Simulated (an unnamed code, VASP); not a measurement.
RbTe4: VASP beside the unnamed code

```
Rb Te
1.0
     4.43474    0.00000    0.00000
     0.00000    4.43474    0.00000
     0.00000    0.00000    8.71477
Rb Te
1 4
Direct
  0.50000 0.50000 0.00000
  0.50000 0.00000 0.72892
  0.00000 0.50000 0.72892
  0.50000 0.00000 0.27108
  0.00000 0.50000 0.27108
```

Alike in both runs: task single point; functional PBE; dispersion D3(BJ); k mesh 4 × 4 × 2; occupations gaussian, width 0.1 eV; no spin polarisation.

|  | VASP | unnamed code |
| --- | --- | --- |
| version | VASP 6.6.1 | unnamed code |
| potentials or method | VASP PAW PBE potentials, release 64 (Rb_sv, Te) | scalar-relativistic, plane waves, PAW |
| plane-wave cutoff (eV) | 520 | 420 |
| valence electrons in the cell | 33 | 73 |

VASP gave:

- gap on the k mesh at the Fermi level (eV): none
- pressure (GPa): 3.3
- largest component of the traceless stress (GPa): 4.63
- rms of the force components (eV/Å): 0.599

Task: Which values does the unnamed code return?

Result: gap on the k mesh at the Fermi level (eV): none; pressure (GPa): 3.3; largest component of the traceless stress (GPa): 4.60; rms of the force components (eV/Å): 0.595.

Atom by atom the forces differ by 0.003 eV/Å (rms over components). A gap of «none» marks a metal or a gap that the smearing closes. The two sets of potentials don't hold the same shells in valence.

Caveats: the k mesh is coarse (spacing up to 0.36 Å⁻¹), so the values aren't converged; pairwise dispersion overbinds metals, which lowers pressure and volume; forces of over 1 eV/Å show positions far from the minimum, so gaps and moduli don't describe the material at rest. The runs have no spin-orbit coupling, so splittings on Te are missing.

Time and hardware:

|  | VASP | unnamed code |
| --- | --- | --- |
| wall time | not given | 6 s |
| run on | 1 core | 1 thread |
| processor | Intel Xeon 6975P-C (Granite Rapids) | AMD EPYC 7R13 (Zen 3) |
| launch command | `mpirun -np 1 vasp_std > vasp.out` | `dft run input.yaml --threads 1 --pin off --max-ram 2048MiB --backend cpu --events-out ev --progress --plain --runs-dir out` |

Each time is that of a single run on a shared host, so it is rough. A run may also have computed things that aren't shown. The unnamed code was a development build. These times show the scale of the cost.
